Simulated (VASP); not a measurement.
```
CELL_PARAMETERS angstrom
      4.20604     0.00000     0.00000
      0.00000     4.20604     0.00000
      0.00000     0.00000     4.20604
ATOMIC_POSITIONS crystal
  Ba 0.00000 0.00000 0.00000
  Zr 0.50000 0.50000 0.50000
  O  0.50000 0.00000 0.50000
  O  0.00000 0.50000 0.50000
  O  0.50000 0.50000 0.00000
```

Calculation: MS2 meta-GGA, VASP's PBE PAW potentials (set 64) (plane waves; VASP 6.6.1). Settings: 520 eV cut-off, 6×6×6 Γ-centred mesh, tetrahedra with Blöchl corrections, potentials Ba_sv Zr_sv O.

Unless said otherwise, spin-orbit coupling is left out, though it shifts the bands of the heavy elements here.

**Question.** Tabulate the total density of states (states/eV per cell) against energy (eV; zero at the valence-band maximum or, without a gap, the Fermi level).

**Answer.** 
```json
[
 {"E (eV)": "-9.98", "DOS (states/eV)": "0.00"},
 {"E (eV)": "-9.50", "DOS (states/eV)": "0.00"},
 {"E (eV)": "-9.14", "DOS (states/eV)": "0.00"},
 {"E (eV)": "-8.66", "DOS (states/eV)": "0.00"},
 {"E (eV)": "-8.30", "DOS (states/eV)": "0.00"},
 {"E (eV)": "-7.82", "DOS (states/eV)": "0.00"},
 {"E (eV)": "-7.34", "DOS (states/eV)": "0.00"},
 {"E (eV)": "-6.98", "DOS (states/eV)": "0.00"},
 {"E (eV)": "-6.50", "DOS (states/eV)": "0.00"},
 {"E (eV)": "-6.14", "DOS (states/eV)": "0.00"},
 {"E (eV)": "-5.66", "DOS (states/eV)": "0.00"},
 {"E (eV)": "-5.30", "DOS (states/eV)": "0.00"},
 {"E (eV)": "-4.82", "DOS (states/eV)": "0.00"},
 {"E (eV)": "-4.34", "DOS (states/eV)": "0.00"},
 {"E (eV)": "-3.98", "DOS (states/eV)": "0.00"},
 {"E (eV)": "-3.50", "DOS (states/eV)": "3.37"},
 {"E (eV)": "-3.14", "DOS (states/eV)": "5.55"},
 {"E (eV)": "-2.66", "DOS (states/eV)": "3.09"},
 {"E (eV)": "-2.18", "DOS (states/eV)": "7.66"},
 {"E (eV)": "-1.82", "DOS (states/eV)": "4.89"},
 {"E (eV)": "-1.34", "DOS (states/eV)": "3.74"},
 {"E (eV)": "-0.98", "DOS (states/eV)": "6.85"},
 {"E (eV)": "-0.50", "DOS (states/eV)": "5.41"},
 {"E (eV)": "-0.02", "DOS (states/eV)": "0.44"},
 {"E (eV)": "0.34", "DOS (states/eV)": "0.00"},
 {"E (eV)": "0.82", "DOS (states/eV)": "0.00"},
 {"E (eV)": "1.18", "DOS (states/eV)": "0.00"},
 {"E (eV)": "1.66", "DOS (states/eV)": "0.00"},
 {"E (eV)": "2.14", "DOS (states/eV)": "0.00"},
 {"E (eV)": "2.50", "DOS (states/eV)": "0.00"},
 {"E (eV)": "2.98", "DOS (states/eV)": "0.00"},
 {"E (eV)": "3.34", "DOS (states/eV)": "0.00"},
 {"E (eV)": "3.82", "DOS (states/eV)": "0.41"},
 {"E (eV)": "4.18", "DOS (states/eV)": "1.30"},
 {"E (eV)": "4.66", "DOS (states/eV)": "1.40"},
 {"E (eV)": "5.14", "DOS (states/eV)": "1.82"},
 {"E (eV)": "5.50", "DOS (states/eV)": "3.58"},
 {"E (eV)": "5.98", "DOS (states/eV)": "4.05"},
 {"E (eV)": "6.34", "DOS (states/eV)": "2.16"},
 {"E (eV)": "6.82", "DOS (states/eV)": "1.17"}
]
```
Within 2 eV below the valence-band maximum the largest weight inside VASP's projection spheres is O p.

The compound is BaZrO3 in the cubic perovskite structure. It was relaxed first.
